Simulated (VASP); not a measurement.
Calculation: LDA (Ceperley-Alder, Perdew-Zunger), VASP's LDA PAW potentials (set 64) (plane waves; VASP).

A VASP calculation is set up with these files.

**INCAR**
```
ALGO = Normal
EDIFF = 1E-6
EDIFFG = -0.01
ENCUT = 500
IBRION = 2
ISIF = 3
ISMEAR = 0
LASPH = .TRUE.
LATTICE_CONSTRAINTS = .FALSE. .FALSE. .TRUE.
LCHARG = .FALSE.
LMAXMIX = 4
LREAL = .FALSE.
LWAVE = .FALSE.
NELM = 100
NSW = 30
PREC = Accurate
SIGMA = 0.05
SYSTEM = Sn
```

**KPOINTS**
```
Automatic mesh
0
G
  4 5 5
```

**POSCAR**
```
Sn
1.0
  6.2502117216   0.0000000000   0.0000000000
  0.0000000000   4.6151140815   0.0000000000
  0.0000000000   0.0000000000   4.6544080869
Sn
4
Cartesian
  0.0047871222   0.0000000000   0.0000000000
  1.5577658082   0.0000000000   2.3272040435
  3.1298929830   2.3075570407   2.3272040435
  4.6828716690   2.3075570407   0.0000000000
```

POTCAR, in this order: Sn_d (LDA.64 set). Program: vasp_std.

Output of the run:

File OSZICAR:
```
       N       E                     dE             d eps       ncg     rms          rms(c)
DAV:   1     0.548662085086E+03    0.54866E+03   -0.28273E+04  1782   0.243E+03
DAV:   2     0.573309438833E+02   -0.49133E+03   -0.48739E+03  1782   0.595E+02
DAV:   3    -0.149032550363E+02   -0.72234E+02   -0.71585E+02  2075   0.206E+02
DAV:   4    -0.179902593034E+02   -0.30870E+01   -0.30807E+01  2007   0.495E+01
DAV:   5    -0.180943656015E+02   -0.10411E+00   -0.10410E+00  2681   0.877E+00    0.478E+00
DAV:   6    -0.179145550634E+02    0.17981E+00   -0.97158E-02  2213   0.284E+00    0.274E+00
DAV:   7    -0.178234374513E+02    0.91118E-01   -0.16621E-01  1857   0.285E+00    0.212E-01
DAV:   8    -0.178250244778E+02   -0.15870E-02   -0.14115E-02  2208   0.116E+00    0.874E-02
DAV:   9    -0.178251871830E+02   -0.16271E-03   -0.47731E-04  2546   0.134E-01    0.318E-02
DAV:  10    -0.178251825765E+02    0.46065E-05   -0.46603E-05  2263   0.664E-02    0.778E-03
DAV:  11    -0.178251831437E+02   -0.56720E-06   -0.35680E-06  1613   0.141E-02
   1 F= -.17825183E+02 E0= -.17825177E+02  d E =-.178252E+02
```

File OUTCAR:
```
------------------------ aborting loop because EDIFF is reached ----------------------------------------
  FORCE on cell =-STRESS in cart. coord.  units (eV):
  Direction    XX          YY          ZZ          XY          YZ          ZX
  --------------------------------------------------------------------------------------
  Total        0.8770125      0.4522523      0.0097349      0.0000000      0.0000000      0.0000000
  in kB       10.4658559      5.3969671      0.1161714      0.0000000      0.0000000      0.0000000
  external PRESSURE =       5.3263315 kB  Pullay stress =       0.0000000 kB
  volume of cell :      134.26
      direct lattice vectors                 reciprocal lattice vectors
     6.250211722  0.000000000  0.000000000     0.159994580  0.000000000  0.000000000
     0.000000000  4.615114081  0.000000000     0.000000000  0.216679367  0.000000000
     0.000000000  0.000000000  4.654408087     0.000000000  0.000000000  0.214850091
 POSITION                                       TOTAL-FORCE (eV/Angst)
 -----------------------------------------------------------------------------------
      0.00479      0.00000      0.00000         0.001975     -0.000000      0.000000
      1.55777      0.00000      2.32720        -0.001975     -0.000000      0.000000
      3.12989      2.30756      2.32720         0.001975      0.000000      0.000000
      4.68287      2.30756      0.00000        -0.001975     -0.000000      0.000000
 -----------------------------------------------------------------------------------
    total drift:                                0.000000     -0.000000      0.000000
  FREE ENERGIE OF THE ION-ELECTRON SYSTEM (eV)
  ---------------------------------------------------
  free  energy   TOTEN  =       -17.8251831437 eV

  energy  without entropy=      -17.8251708706  energy(sigma->0) =      -17.82517701

 reached required accuracy - stopping structural energy minimisation
```
(Selected blocks of OUTCAR.)

The compound is Sn in the diamond structure, grey tin, stable below 13 °C, here in a strained cell. It models a (110) film without vacuum: the first two lattice vectors are held and the third is free to relax. The 4 × 5 × 5 mesh is coarse for grey tin, so the stresses are rough.
